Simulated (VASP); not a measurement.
VASP input:

### POSCAR
```
Li2Se
1.0
  0.0000000000   3.0014893290   3.0014893290
  3.0014893290   0.0000000000   3.0014893290
  3.0014893290   3.0014893290   0.0000000000
Li Se
2 1
Cart
  1.4507446643   1.5007446645   1.5007446645
  4.5022339935   4.5022339935   4.5022339935
  3.0014893290   0.0000000000   3.0014893290
```

INCAR:
```
SYSTEM = Li2Se
PREC = Accurate; ENCUT = 600; LREAL = F
LASPH = T
EDIFF = 1E-7; NELM = 100; ALGO = Normal
LMAXMIX = 4
ISMEAR = 0; SIGMA = 0.05
GGA = PE
ISIF = 2
LWAVE = F; LCHARG = F
```

KPOINTS:
```
Automatic mesh
0
Gamma
8 8 8
0 0 0
```

POTCAR, in this order: Li_sv Se (PBE.64 set). Program: vasp_std.

Q: Write an equivalent input for Quantum ESPRESSO's pw.x.

A: One equivalent input (not run):
```
&CONTROL
  calculation = 'scf'
  pseudo_dir = './pseudo'
  outdir = './out'
  tprnfor = .true.
  tstress = .true.
/
&SYSTEM
  ibrav = 0
  nat = 3
  ntyp = 2
  ecutwfc = 86
  occupations = 'smearing'
  smearing = 'gaussian'
  degauss = 0.003675
  input_dft = 'pbe'
/
&ELECTRONS
  conv_thr = 7.3e-09
  electron_maxstep = 100
/
ATOMIC_SPECIES
  Li 6.940 Li.upf
  Se 78.971 Se.upf
CELL_PARAMETERS angstrom
    -0.0000000    3.0014893    3.0014893
     3.0014893   -0.0000000    3.0014893
     3.0014893    3.0014893   -0.0000000
ATOMIC_POSITIONS crystal
  Li   0.2583292  0.2416708  0.2416708
  Li   0.7500000  0.7500000  0.7500000
  Se   0.0000000  1.0000000  0.0000000
K_POINTS automatic
  8 8 8 0 0 0
```
What does not carry over: the potentials are each code's own (VASP's PAW set, PseudoDojo norm-conserving files in pw.x), so ENCUT and ecutwfc are chosen apart and not converted; conv_thr bounds pw.x's estimated SCF error, while EDIFF bounds the energy change between steps.

The compound is Li2Se in the antifluorite structure. This cell was strained or had an atom moved on purpose.
